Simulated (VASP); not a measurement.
# BaSiAsH (P3m1) in VASP: density of states with r2SCAN

Aim: the density of states of BaSiAsH with r2SCAN.

Program: VASP 6.6.1. These are calculated values, not measurements. Logs are shortened: lines on timing, memory, paths and dates and some standing lists are left out, and cuts for length are marked.

## (1) The structure

The structure is trigonal, space group P3m1 (No. 156). Conventional cell: a = 4.393 Å, b = 4.393 Å, c = 5.105 Å, α = 90.00°, β = 90.00°, γ = 120.00°. Ba (site symmetry 3m) has 3 H at 2.62 Å as nearest neighbours. Si (site symmetry 3m) has 1 H at 1.65 Å as nearest neighbours. H (site symmetry 3m) has 1 Si at 1.65 Å as nearest neighbours. Around As (site symmetry 3m) lie 3 Si at 2.60 Å.

The cell was built by a generator and needn't be a form met in nature.

## (2) Density of states, r2SCAN

File POSCAR:

```
BaSiAsH
1.0
    4.3931120000      0.0000000000      0.0000000000
   -2.1965560000      3.8045460000      0.0000000000
    0.0000000000      0.0000000000      5.1052220000
Ba Si H As
1 1 1 1
Direct
    0.0000000000      0.0000000000      0.0000000000
    0.6667000000      0.3333000000      0.5509000000
    0.6667000000      0.3333000000      0.8737000000
    0.3333000000      0.6667000000      0.4424000000
```

File INCAR.step1:

```
SYSTEM = BaSiAsH
ALGO = Normal ; EDIFF = 1E-4
ENCUT = 520 ; GGA = PE
ISMEAR = -5 ; LASPH = .TRUE.
LCHARG = .FALSE. ; LREAL = .FALSE.
LWAVE = .TRUE. ; NELM = 100
PREC = Accurate ; SIGMA = 0.0121
```

File INCAR.step2:

```
SYSTEM = BaSiAsH
ALGO = Normal ; EDIFF = 1E-7
ENCUT = 520 ; ISIF = 2
ISMEAR = -5 ; ISTART = 1
LASPH = .TRUE. ; LCHARG = .FALSE.
LMIXTAU = .TRUE. ; LORBIT = 11
LREAL = .FALSE. ; LWAVE = .FALSE.
METAGGA = R2SCAN ; NEDOS = 1001
NELM = 100 ; PREC = Accurate
SIGMA = 0.0121
```

File KPOINTS:

```
k-points
0
G
  7 7 5
  0 0 0
```

Potentials or basis: VASP PAW PBE potentials, release 64 (Ba_sv, Si, H, As).

Command:

```console
$ cat potpaw_PBE.64/Ba_sv/POTCAR potpaw_PBE.64/Si/POTCAR potpaw_PBE.64/H/POTCAR potpaw_PBE.64/As/POTCAR > POTCAR
$ cp INCAR.step1 INCAR
$ mpirun -np 1 vasp_std > vasp.out
$ cp INCAR.step2 INCAR
$ mpirun -np 1 vasp_std > vasp.out
```

OUTCAR:

```text
SYSTEM = BaSiAsH
   EDIFF = 1E-7
   ENCUT = 520
   ISIF = 2
   ISMEAR = -5
   ISTART = 1
   LASPH = .TRUE.
   LORBIT = 11
   LREAL = .FALSE.
   METAGGA = R2SCAN
   NELM = 100
   PREC = Accurate

 ion  position               nearest neighbor table
   1  0.000  0.000  0.000-   3 2.62   3 2.62   3 2.62   4 3.40   4 3.40   4 3.40   2 3.42   2 3.42
                             2 3.42   2 3.79   2 3.79   2 3.79   4 3.81   4 3.81   4 3.81
   2  0.667  0.333  0.551-   3 1.65   4 2.60   4 2.60   4 2.60   1 3.42   1 3.42   1 3.42   1 3.79
                             1 3.79   1 3.79
   3  0.667  0.333  0.874-   2 1.65   1 2.62   1 2.62   1 2.62
   4  0.333  0.667  0.442-   2 2.60   2 2.60   2 2.60   1 3.40   1 3.40   1 3.40   1 3.81   1 3.81
                             1 3.81

  LATTYP: Found a hexagonal cell.
 ALAT       =     4.3931120000
 C/A-ratio  =     1.1620969372

  Lattice vectors:

 A1 = (   4.3931120000,   0.0000000000,   0.0000000000)
 A2 = (  -2.1965560000,   3.8045460000,   0.0000000000)
 A3 = (   0.0000000000,   0.0000000000,   5.1052220000)

Analysis of symmetry for initial positions (statically):
=====================================================================
 Subroutine PRICEL returns:
 Original cell was already a primitive cell.

 Routine SETGRP: Setting up the symmetry group for a
 hexagonal supercell.

 Subroutine GETGRP returns: Found  2 space group operations
 (whereof  2 operations were pure point group operations)
 out of a pool of 24 trial point group operations.

The static configuration has the point symmetry C_1h.

Analysis of symmetry for dynamics (positions and initial velocities):
=====================================================================
 Subroutine PRICEL returns:
 Original cell was already a primitive cell.

 Routine SETGRP: Setting up the symmetry group for a
 hexagonal supercell.

 Subroutine GETGRP returns: Found  2 space group operations
 (whereof  2 operations were pure point group operations)
 out of a pool of 24 trial point group operations.

The dynamic configuration has the point symmetry C_1h.

 Subroutine INISYM returns: Found  2 space group operations
 (whereof  2 operations are pure point group operations),
 and found     1 'primitive' translations

----------------------------------------------------------------------------------------

                                     Primitive cell

  volume of cell :      85.3276

  direct lattice vectors                    reciprocal lattice vectors
     4.393112000  0.000000000  0.000000000     0.227629070  0.131421725  0.000000000
    -2.196556000  3.804546000  0.000000000     0.000000000  0.262843451  0.000000000
     0.000000000  0.000000000  5.105222000     0.000000000  0.000000000  0.195877868

  length of vectors
     4.393112000  4.393111486  5.105222000     0.262843420  0.262843451  0.195877868

  position of ions in fractional coordinates (direct lattice)
     0.000000000  0.000000000  0.000000000
     0.666700000  0.333300000  0.550900000
     0.666700000  0.333300000  0.873700000
     0.333300000  0.666700000  0.442400000

  ion indices of the primitive-cell ions
   primitive index   ion index
                 1           1
                 2           2
                 3           3
                 4           4

----------------------------------------------------------------------------------------

 KPOINTS: k-points

Automatic generation of k-mesh.
 Grid dimensions read from file:
 generate k-points for:    7    7    5

 Generating k-lattice:

  Cartesian coordinates                     Fractional coordinates (reciprocal lattice)
     0.032518439  0.018774532  0.000000000     0.142857143  0.000000000  0.000000000
     0.000000000  0.037549064  0.000000000     0.000000000  0.142857143  0.000000000
     0.000000000  0.000000000  0.039175574     0.000000000  0.000000000  0.200000000

  Length of vectors
     0.037549060  0.037549064  0.039175574

  Shift w.r.t. Gamma in fractional coordinates (k-lattice)
     0.000000000  0.000000000  0.000000000

 TETIRR: Found    370 inequivalent tetrahedra from     1470

 Subroutine IBZKPT returns following result:
 ===========================================

 Found     72 irreducible k-points:

 Following reciprocal coordinates:
            Coordinates               Weight
  0.000000  0.000000  0.000000      1.000000
  0.142857 -0.000000  0.000000      4.000000
 -0.142857  0.142857  0.000000      2.000000
  0.285714 -0.000000  0.000000      4.000000
 -0.285714  0.285714  0.000000      2.000000
  0.428571  0.000000  0.000000      4.000000
[... 16 lines left out ...]
  0.000000  0.285714  0.200000      4.000000
 -0.285714  0.285714  0.200000      2.000000
 [... further k-points ...]
   k-points           NKPTS =     72   k-points in BZ     NKDIM =     72   number of bands    NBANDS=     14
   number of dos      NEDOS =   1001   number of ions     NIONS =      4
   total plane-waves  NPLWV =  51840
   dimension x,y,z NGX =    36 NGY =   36 NGZ =   40
   dimension x,y,z NGXF=    72 NGYF=   72 NGZF=   80
   ions per type =               1   1   1   1
   NGX,Y,Z   is equivalent  to a cutoff of  13.62, 13.62, 13.03 a.u.
   NGXF,Y,Z  is equivalent  to a cutoff of  27.25, 27.25, 26.05 a.u.
 SYSTEM =  BaSiAsH
   PREC   = accura    normal or accurate (medium, high low for compatibility)
   ISTART =      1    job   : 0-new  1-cont  2-samecut
   ICHARG =      0    charge: 1-file 2-atom 10-const
   ISPIN  =      1    spin polarized calculation?
   LNONCOLLINEAR =      F non collinear calculations
   LSORBIT =      F    spin-orbit coupling
   LASPH  =      T    aspherical Exc in radial PAW
   ENCUT  =  520.0 eV  38.22 Ry    6.18 a.u.   8.17  8.17  9.49*2*pi/ulx,y,z
   NELM   =    100;   NELMIN=  2; NELMDL=  0     # of ELM steps
   EDIFF  = 0.1E-06   stopping-criterion for ELM
   LREAL  =      F    real-space projection
   EDIFFG = 0.1E-05   stopping-criterion for IOM
   NSW    =      0    number of steps for IOM
   IBRION =     -1    ionic relax: 0-MD 1-quasi-New 2-CG
   NFREE  =      0    steps in history (QN), initial steepest desc. (CG)
   ISIF   =      2    stress and relaxation
   ISYM   =      2    0-nonsym 1-usesym 2-fastsym
   POTIM  = 0.5000    time-step for ionic-motion
   TEBEG  =    0.0;   TEEND  =   0.0 temperature during run
   PSTRESS=    0.0 pullay stress
   NELECT =      20.0000    total number of electrons
   NUPDOWN=      -1.0000    fix difference up-down
   EMIN   =  10.00;   EMAX   =-10.00  energy-range for DOS
   EFERMI =   0.00;   METHOD = LEGACY
   ISMEAR =    -5;   SIGMA  =   0.01  broadening in eV -4-tet -1-fermi 0-gaus
   EFERMI_NEDOS =   21; number of points for ismear=-14 and -15
   IALGO  =     38    algorithm
   IMIX   =      4    mixing-type and parameters
     AMIX     =   0.40;   BMIX     =  1.00
     AMIX_MAG =   1.60;   BMIX_MAG =  1.00
  volume/ion in A,a.u.               =      21.33       143.95
  Fermi-wavevector in a.u.,A,eV,Ry     =   1.009381  1.907453 13.862282  1.018849
  Thomas-Fermi vector in A             =   2.142305
   LORBIT       =     11    0 simple, 1 ext, 2 COOP (PROOUT), +10 PAW based schemes
   METAGGA = R2SCAN    functional components
   LHFCALC =     F    Hartree Fock is set to
   AEXX    =    0.0000 exact exchange contribution
   IVDW    =     0    specifies the selected vdW correction
   LEPSILON=     F    determine dielectric tensor
   LRPA    =     F    only Hartree local field effects (RPA)
 non-spin polarized calculation
 Fermi weights with tetrahedron method with Bloechl corrections
  energy-cutoff  :      520.00
  volume of cell :       85.33
 maximum number of plane-waves:      2329
 NGX is ok and might be reduce to    36
   NGX = 17   NGY = 17   NGZ = 19

 number of electron      19.9999999 magnetization

 Free energy of the ion-electron system (eV)
  ---------------------------------------------------
  ext. energy  EPLUGINS =         0.00000000
  ---------------------------------------------------
  free energy    TOTEN  =       -54.78275832 eV

  energy without entropy =      -54.78275832  energy(sigma->0) =      -54.78275832

 E-fermi :   5.1989     XC(G=0):  -9.8129

 val. band max:        5.3800394395   @ k =   0.2857   0.2857   0.2000
 cond. band min:       5.0963094998   @ k =  -0.1429   0.1429   0.4000
 fundamental gap:     -0.2837299397
 Fermi energy:         5.1989314042

 k-point     1 :       0.0000    0.0000    0.0000
  band No.  band energies     occupation
      1     -24.7601      2.00000
      2      -9.6643      2.00000
      3      -9.4332      2.00000
      4      -9.4300      2.00000
      5      -8.2883      2.00000
      6      -2.8717      2.00000
      7       1.4838      2.00000
      8       1.4848      2.00000
      9       1.4963      2.00000
     10       2.6349      2.00000
     11       5.8903      0.00000
     12       5.8934      0.00000
     13       7.0130      0.00000
     14       7.7200      0.00000

 k-point     2 :       0.1429   -0.0000    0.0000
  band No.  band energies     occupation
      1     -24.7518      2.00000
      2      -9.6559      2.00000
      3      -9.6228      2.00000
      4      -9.4541      2.00000
      5      -8.0046      2.00000
      6      -3.1528      2.00000
      7       0.5037      2.00000
      8       1.3380      2.00000
      9       1.8287      2.00000
     10       3.5740      2.00000
[... 362 lines left out ...]
 k-point    24 :      -0.2857    0.2857    0.2000
  band No.  band energies     occupation
      1     -24.7316      2.00000
      2      -9.9798      2.00000
      3      -9.6441      2.00000
      4      -9.5026      2.00000
      5      -7.3063      2.00000
      6      -3.9570      2.00000
      7      -0.3231      2.00000
      8       1.0057      2.00000
      9       2.1570      2.00000
     10       3.6681      2.00000
     11       5.1163      0.26085
     12       5.9351      0.00000
     13       6.6105      0.00000
     14       8.0072      0.00000

 [... further k-points ...]

------------------------ aborting loop because EDIFF is reached ----------------------------------------

  FORCE on cell =-STRESS in cart. coord.  units (eV):
  Direction    XX          YY          ZZ          XY          YZ          ZX
  --------------------------------------------------------------------------------------
  -------------------------------------------------------------------------------------
  Total        2.5054715      2.4394472     -2.6475222     -0.0571781     -0.0146261      0.0253331
  in kB       47.0446569     45.8049337    -49.7119098     -1.0736193     -0.2746306      0.4756745
  external PRESSURE =      14.3792270 kB  Pullay stress =       0.0000000 kB

 VOLUME and BASIS-vectors are now :
 -----------------------------------------------------------------------------
  energy-cutoff  :      520.00
  volume of cell :       85.33
      direct lattice vectors                 reciprocal lattice vectors
     4.393112000  0.000000000  0.000000000     0.227629070  0.131421725  0.000000000
    -2.196556000  3.804546000  0.000000000     0.000000000  0.262843451  0.000000000
     0.000000000  0.000000000  5.105222000     0.000000000  0.000000000  0.195877868

 POSITION                                       TOTAL-FORCE (eV/Angst)
 -----------------------------------------------------------------------------------
      0.00000      0.00000      0.00000         0.001387     -0.000801      0.182780
      2.19678      1.26806      2.81247         0.030449     -0.017580     -1.618442
      2.19678      1.26806      4.46043         0.005096     -0.002942     -0.400923
     -0.00022      2.53649      2.25855        -0.036932      0.021322      1.836584
 -----------------------------------------------------------------------------------
    total drift:                                0.000001     -0.000002     -0.000285

  FREE ENERGIE OF THE ION-ELECTRON SYSTEM (eV)
  ---------------------------------------------------
  free  energy   TOTEN  =       -54.7827583231 eV

  energy  without entropy=      -54.7827583231  energy(sigma->0) =      -54.78275832

 total charge

# of ion       s       p       d       tot
------------------------------------------
    1        2.017   5.607   0.337   7.961
    2        0.824   0.774   0.000   1.598
    3        0.557   0.013   0.000   0.570
    4        1.283   1.466   0.039   2.788
--------------------------------------------------
tot          4.681   7.861   0.376  12.917
```

It took 5.7 min on 1 thread of Intel Xeon Platinum 8559C (Emerald Rapids), shared host; peak memory 0.32 GiB.

What came out:

* Free energy: -54.7828 eV
* Pressure: 1.4 GPa
* Largest force: 1.837 eV/Å
* Band gap on the k mesh: none (metal or under the smearing width)
* Valence electrons inside the program's atomic spheres: Ba 7.96; Si 1.60; H 0.57; As 2.79

Forces on the atoms (eV/Å):
```
Ba   0.001 -0.001  0.183
Si   0.030 -0.018 -1.618
H    0.005 -0.003 -0.401
As  -0.037  0.021  1.837
```

Stress tensor (GPa, compression positive):
```
 4.70 -0.11  0.05
-0.11  4.58 -0.03
 0.05 -0.03 -4.97
```

States per cell in windows of 1 eV (zero at the Fermi level; states under -8 eV left out):
```tsv
from (eV)	total	As4_p	Ba1_d	Si2_p	Si2_s	H3_s	As4_s
-8.0	0.00	0.00	0.00	0.00	0.00	0.00	0.00
-7.0	0.47	0.04	0.01	0.05	0.01	0.07	0.00
-6.0	1.76	0.23	0.04	0.19	0.06	0.17	0.01
-5.0	1.54	0.35	0.03	0.19	0.02	0.01	0.01
-4.0	2.24	0.57	0.10	0.08	0.02	0.05	0.02
-3.0	0.06	0.01	0.00	0.00	0.01	0.00	0.00
-2.0	0.78	0.09	0.04	0.07	0.07	0.00	0.05
-1.0	1.17	0.11	0.10	0.11	0.06	0.01	0.05
0.0	1.93	0.13	0.31	0.14	0.07	0.03	0.02
1.0	3.20	0.23	0.64	0.19	0.07	0.03	0.05
2.0	2.04	0.16	0.48	0.11	0.03	0.01	0.02
3.0	0.80	0.08	0.23	0.04	0.01	0.00	0.01
4.0	0.03	0.00	0.01	0.00	0.00	0.00	0.00
5.0	0.00	0.00	0.00	0.00	0.00	0.00	0.00
```

Caveat: the PAW data sets were made with another functional, which shifts forces and pressure a little; tetrahedron occupations give inexact forces and stress in metals.
